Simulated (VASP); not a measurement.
# TiTlO3 (P4mm) in VASP: single point with HSE06

Aim: the single point of TiTlO3 with HSE06.

Program: VASP 6.6.1. These are calculated values, not measurements. Logs are shortened: lines on timing, memory, paths and dates and some standing lists are left out, and cuts for length are marked.

## 1. The structure

The structure is tetragonal, space group P4mm (No. 99). The conventional cell has a = 3.869 Å, b = 3.869 Å, c = 4.144 Å, α = 90.00°, β = 90.00°, γ = 90.00°. Tl (site symmetry 4mm) has 8 O at 2.49 to 2.78 Å as nearest neighbours. Around Ti (site symmetry 4mm) lie 5 O at 1.75 to 1.96 Å. O (site symmetry 4mm) is surrounded by 1 Ti at 1.75 Å. O (site symmetry 2mm) has 2 Ti at 1.96 Å as nearest neighbours.

The cell was built by a generator and needn't be a form met in nature.

## 2. Single point, HSE06, collinear spin, typed start

POSCAR reads:

```
TiTlO3
1.0
    3.8694818200      0.0000000000      0.0000000000
    0.0000000000      3.8694818200      0.0000000000
    0.0000000000      0.0000000000      4.1436732900
Tl Ti O
1 1 3
Direct
    0.0000000000      0.0000000000      0.0000000000
    0.5000000000      0.5000000000      0.5400000000
    0.5000000000      0.5000000000      0.1180000000
    0.5000000000      0.0000000000      0.6210000000
    0.0000000000      0.5000000000      0.6210000000
```

INCAR.step1 reads:

```
SYSTEM = TiTlO3
ALGO = Normal
EDIFF = 1E-5
ENCUT = 520
GGA = PE
ISIF = 2
ISMEAR = -1
ISPIN = 2
LASPH = .TRUE.
LMAXMIX = 4
LORBIT = 11
LREAL = .FALSE.
LWAVE = .TRUE.
MAGMOM = 0 1 0 0 0
NBANDS = 34
NELM = 150
PREC = Accurate
SIGMA = 0.1
```

INCAR.step2 reads:

```
SYSTEM = TiTlO3
ALGO = Normal
EDIFF = 1E-6
ENCUT = 520
GGA = PE
HFSCREEN = 0.2079
ISIF = 2
ISMEAR = -1
ISPIN = 2
ISTART = 1
LASPH = .TRUE.
LCHARG = .TRUE.
LELF = .TRUE.
LHFCALC = .TRUE.
LMAXMIX = 4
LORBIT = 11
LREAL = .FALSE.
LVHAR = .TRUE.
LWAVE = .FALSE.
MAGMOM = 0 1 0 0 0
NBANDS = 34
NELM = 150
PREC = Accurate
PRECFOCK = Fast
SIGMA = 0.1
```

KPOINTS reads:

```
k-points
0
G
  3 3 3
  0 0 0
```

Potentials or basis: VASP PAW PBE potentials, release 64 (Tl_d, Ti_sv, O).

The run is started by

```console
cat potpaw_PBE.64/Tl_d/POTCAR potpaw_PBE.64/Ti_sv/POTCAR potpaw_PBE.64/O/POTCAR > POTCAR
cp INCAR.step1 INCAR
mpirun -np 1 vasp_std > vasp.out
cp INCAR.step2 INCAR
mpirun -np 1 vasp_std > vasp.out
```

OUTCAR:

```text
SYSTEM = TiTlO3
   EDIFF = 1E-6
   ENCUT = 520
   GGA = PE
   HFSCREEN = 0.2079
   ISIF = 2
   ISMEAR = -1
   ISPIN = 2
   ISTART = 1
   LASPH = .TRUE.
   LHFCALC = .TRUE.
   LORBIT = 11
   LREAL = .FALSE.
   NELM = 150
   PREC = Accurate
   PRECFOCK = Fast

 ion  position               nearest neighbor table
   1  0.000  0.000  0.000-   4 2.49   5 2.49   5 2.49   4 2.49   3 2.78   3 2.78   3 2.78   3 2.78
                             2 3.33   2 3.33   2 3.33   2 3.33
   2  0.500  0.500  0.540-   3 1.75   4 1.96   5 1.96   4 1.96   5 1.96   3 2.40   1 3.33   1 3.33
                             1 3.33   1 3.33
   3  0.500  0.500  0.118-   2 1.75   2 2.40   1 2.78   1 2.78   1 2.78   1 2.78
   4  0.500  0.000  0.621-   2 1.96   2 1.96   1 2.49   1 2.49
   5  0.000  0.500  0.621-   2 1.96   2 1.96   1 2.49   1 2.49

  LATTYP: Found a simple tetragonal cell.
 ALAT       =     3.8694818200
 C/A-ratio  =     1.0708599970

  Lattice vectors:

 A1 = (   3.8694818200,   0.0000000000,   0.0000000000)
 A2 = (   0.0000000000,   3.8694818200,   0.0000000000)
 A3 = (   0.0000000000,   0.0000000000,   4.1436732900)

Analysis of symmetry for initial positions (statically):
=====================================================================
 Subroutine PRICEL returns:
 Original cell was already a primitive cell.

 Routine SETGRP: Setting up the symmetry group for a
 simple tetragonal supercell.

 Subroutine GETGRP returns: Found  8 space group operations
 (whereof  8 operations were pure point group operations)
 out of a pool of 16 trial point group operations.

The static configuration has the point symmetry C_4v.

Analysis of symmetry for dynamics (positions and initial velocities):
=====================================================================
 Subroutine PRICEL returns:
 Original cell was already a primitive cell.

 Routine SETGRP: Setting up the symmetry group for a
 simple tetragonal supercell.

 Subroutine GETGRP returns: Found  8 space group operations
 (whereof  8 operations were pure point group operations)
 out of a pool of 16 trial point group operations.

The dynamic configuration has the point symmetry C_4v.

Analysis of structural, dynamic, and magnetic symmetry:
=====================================================================
 Subroutine PRICEL returns:
 Original cell was already a primitive cell.

 Routine SETGRP: Setting up the symmetry group for a
 simple tetragonal supercell.

 Subroutine GETGRP returns: Found  8 space group operations
 (whereof  8 operations were pure point group operations)
 out of a pool of 16 trial point group operations.

The overall configuration has the point symmetry C_4v.

 Subroutine INISYM returns: Found  8 space group operations
 (whereof  8 operations are pure point group operations),
 and found     1 'primitive' translations

----------------------------------------------------------------------------------------

                                     Primitive cell

  volume of cell :      62.0428

  direct lattice vectors                    reciprocal lattice vectors
     3.869481820  0.000000000  0.000000000     0.258432536  0.000000000  0.000000000
     0.000000000  3.869481820  0.000000000     0.000000000  0.258432536  0.000000000
     0.000000000  0.000000000  4.143673290     0.000000000  0.000000000  0.241331768

  length of vectors
     3.869481820  3.869481820  4.143673290     0.258432536  0.258432536  0.241331768

  position of ions in fractional coordinates (direct lattice)
     0.000000000  0.000000000  0.000000000
     0.500000000  0.500000000  0.540000000
     0.500000000  0.500000000  0.118000000
     0.500000000  0.000000000  0.621000000
     0.000000000  0.500000000  0.621000000

  ion indices of the primitive-cell ions
   primitive index   ion index
                 1           1
                 2           2
[... 35 lines left out ...]
  0.000000  0.000000  0.333333      2.000000
  0.333333  0.000000  0.333333      8.000000
  0.333333  0.333333  0.333333      8.000000
   k-points           NKPTS =      6   k-points in BZ     NKDIM =     27   number of bands    NBANDS=     34
   number of dos      NEDOS =    301   number of ions     NIONS =      5
   total plane-waves  NPLWV =  28800
   dimension x,y,z NGX =    30 NGY =   30 NGZ =   32
   dimension x,y,z NGXF=    60 NGYF=   60 NGZF=   64
   ions per type =               1   1   3
   NGX,Y,Z   is equivalent  to a cutoff of  12.89, 12.89, 12.84 a.u.
   NGXF,Y,Z  is equivalent  to a cutoff of  25.78, 25.78, 25.68 a.u.
 SYSTEM =  TiTlO3
   PREC   = accura    normal or accurate (medium, high low for compatibility)
   ISTART =      1    job   : 0-new  1-cont  2-samecut
   ICHARG =      0    charge: 1-file 2-atom 10-const
   ISPIN  =      2    spin polarized calculation?
   LNONCOLLINEAR =      F non collinear calculations
   LSORBIT =      F    spin-orbit coupling
   LASPH  =      T    aspherical Exc in radial PAW
   ENCUT  =  520.0 eV  38.22 Ry    6.18 a.u.   7.19  7.19  7.70*2*pi/ulx,y,z
   NELM   =    150;   NELMIN=  2; NELMDL=  0     # of ELM steps
   EDIFF  = 0.1E-05   stopping-criterion for ELM
   LREAL  =      F    real-space projection
   EDIFFG = 0.1E-04   stopping-criterion for IOM
   NSW    =      0    number of steps for IOM
   IBRION =     -1    ionic relax: 0-MD 1-quasi-New 2-CG
   NFREE  =      0    steps in history (QN), initial steepest desc. (CG)
   ISIF   =      2    stress and relaxation
   ISYM   =      3    0-nonsym 1-usesym 2-fastsym
   POTIM  = 0.5000    time-step for ionic-motion
   TEBEG  =    0.0;   TEEND  =   0.0 temperature during run
   PSTRESS=    0.0 pullay stress
   NELECT =      43.0000    total number of electrons
   NUPDOWN=      -1.0000    fix difference up-down
   EMIN   =  10.00;   EMAX   =-10.00  energy-range for DOS
   EFERMI =   0.00;   METHOD = LEGACY
   ISMEAR =    -1;   SIGMA  =   0.10  broadening in eV -4-tet -1-fermi 0-gaus
   EFERMI_NEDOS =   21; number of points for ismear=-14 and -15
   IALGO  =     38    algorithm
   IMIX   =      1    mixing-type and parameters
     AMIX     =   0.40;   BMIX     =  1.00
     AMIX_MAG =   1.60;   BMIX_MAG =  1.00
  volume/ion in A,a.u.               =      12.41        83.74
  Fermi-wavevector in a.u.,A,eV,Ry     =   1.448774  2.737786 28.557891  2.098946
  Thomas-Fermi vector in A             =   2.566576
   LORBIT       =     11    0 simple, 1 ext, 2 COOP (PROOUT), +10 PAW based schemes
   GGA     = PE    functional components
   LHFCALC =     T    Hartree Fock is set to
   PRECFOCK=fast      Normal, Fast or Accurate (Low or Medium for compatibility)
   ENCUT4O =  -1.0   cutoff for four orbital integrals eV
   NKREDX  =     1    reduce k-point grid by
   NKREDY  =     1    reduce k-point grid by
   NKREDZ  =     1    reduce k-point grid by
   AEXX    =    0.2500 exact exchange contribution
   HFSCREEN=    0.2079 screening length (either q_TF or 0.3 A-1)
   HFSCREENC=   0.2079 screening length for correlation (either q_TF or 0.3 A-1)
   ENCUTFOCK=  -1.0 apply spherical cutoff to Coloumb kernel
   IVDW    =     0    specifies the selected vdW correction
   LEPSILON=     F    determine dielectric tensor
   LRPA    =     F    only Hartree local field effects (RPA)
 spin polarized calculation
  energy-cutoff  :      520.00
  volume of cell :       62.04
 maximum number of plane-waves:      1679
 NGX is ok and might be reduce to    30
  NGX = 16; NGY = 16; NGZ = 18

 number of electron      43.0000011 magnetization       0.0000478

 Free energy of the ion-electron system (eV)
  ---------------------------------------------------
  ext. energy  EPLUGINS =         0.00000000
  ---------------------------------------------------
  free energy    TOTEN  =       -42.91239526 eV

  energy without entropy =      -42.86677258  energy(sigma->0) =      -42.88958392

 E-fermi :   5.7797     XC(G=0):  -9.3423

 val. band max:        5.2847205930   @ k =   0.0000   0.0000   0.3333
 cond. band min:       5.8378611234   @ k =   0.3333   0.0000   0.0000
 fundamental gap:      0.5531405303
 Fermi energy:         5.7796599320

 spin component 1

 k-point     1 :       0.0000    0.0000    0.0000
  band No.  band energies     occupation
      1     -56.4208      1.00000
      2     -31.1855      1.00000
      3     -30.9851      1.00000
      4     -30.9851      1.00000
      5     -15.1794      1.00000
      6     -13.9462      1.00000
[... 205 lines left out ...]
     32      19.6860      0.00000
     33      20.5321      0.00000
 Fermi energy:         5.7796599320

 spin component 2

 k-point     1 :       0.0000    0.0000    0.0000
  band No.  band energies     occupation
      1     -56.4208      1.00000
      2     -31.1855      1.00000
      3     -30.9851      1.00000
      4     -30.9851      1.00000
      5     -15.1794      1.00000
      6     -13.9462      1.00000
[... 205 lines left out ...]
     32      19.6860      0.00000
     33      20.5321      0.00000
 [bands above 33 left out]

------------------------ aborting loop because EDIFF is reached ----------------------------------------

  FORCE on cell =-STRESS in cart. coord.  units (eV):
  Direction    XX          YY          ZZ          XY          YZ          ZX
  --------------------------------------------------------------------------------------
  -------------------------------------------------------------------------------------
  Total       -0.6172189     -0.6172189      1.0199682      0.0000000      0.0000000      0.0000000
  in kB      -15.9389115    -15.9389115     26.3394116      0.0000000      0.0000000      0.0000000
  external PRESSURE =      -1.8461372 kB  Pullay stress =       0.0000000 kB

 VOLUME and BASIS-vectors are now :
 -----------------------------------------------------------------------------
  energy-cutoff  :      520.00
  volume of cell :       62.04
      direct lattice vectors                 reciprocal lattice vectors
     3.869481820  0.000000000  0.000000000     0.258432536  0.000000000  0.000000000
     0.000000000  3.869481820  0.000000000     0.000000000  0.258432536  0.000000000
     0.000000000  0.000000000  4.143673290     0.000000000  0.000000000  0.241331768

 POSITION                                       TOTAL-FORCE (eV/Angst)
 -----------------------------------------------------------------------------------
      0.00000      0.00000      0.00000         0.000000     -0.000000     -0.121365
      1.93474      1.93474      2.23758         0.000000      0.000000      0.249667
      1.93474      1.93474      0.48895         0.000000      0.000000     -0.418241
      1.93474      0.00000      2.57322         0.000000      0.000000      0.144970
      0.00000      1.93474      2.57322         0.000000     -0.000000      0.144970
 -----------------------------------------------------------------------------------
    total drift:                                0.000000      0.000000     -0.002493

  FREE ENERGIE OF THE ION-ELECTRON SYSTEM (eV)
  ---------------------------------------------------
  free  energy   TOTEN  =       -42.9123952642 eV

  energy  without entropy=      -42.8667725751  energy(sigma->0) =      -42.88958392

 total charge

# of ion       s       p       d       tot
------------------------------------------
    1        1.010   0.255   9.763  11.029
    2        2.241   6.312   1.709  10.262
    3        1.592   3.441   0.000   5.033
    4        1.578   3.479   0.000   5.058
    5        1.578   3.479   0.000   5.058
--------------------------------------------------
tot          8.000  16.967  11.473  36.440

 magnetization (x)

# of ion       s       p       d       tot
------------------------------------------
    1        0.000   0.000   0.000   0.000
    2       -0.000  -0.000  -0.000  -0.000
    3        0.000   0.000   0.000   0.000
    4        0.000   0.000   0.000   0.000
    5        0.000   0.000   0.000   0.000
--------------------------------------------------
tot          0.000   0.000  -0.000   0.000
```

Run time: 29 min. Hardware: 1 thread of AMD EPYC, shared host; peak memory 0.28 GiB.

What came out:

| Item | Value |
| --- | --- |
| Free energy | -42.9124 eV |
| Pressure | -0.2 GPa |
| Largest force | 0.418 eV/Å |
| Band gap on the k mesh | none (metal or under the smearing width) |
| Net moment | 0.00 μB per cell |
| Valence electrons inside the program's atomic spheres | Tl 11.03; Ti 10.26; O 5.03, 5.06 |

Forces on the atoms (eV/Å):
```
Tl   0.000  0.000 -0.121
Ti   0.000  0.000  0.250
O    0.000  0.000 -0.418
O    0.000  0.000  0.145
O    0.000  0.000  0.145
```

Caveat: the k mesh is coarse (spacing up to 0.54 Å⁻¹), so the values aren't converged, least of all with exact exchange; the PAW data sets were made with another functional, which shifts forces and pressure a little.
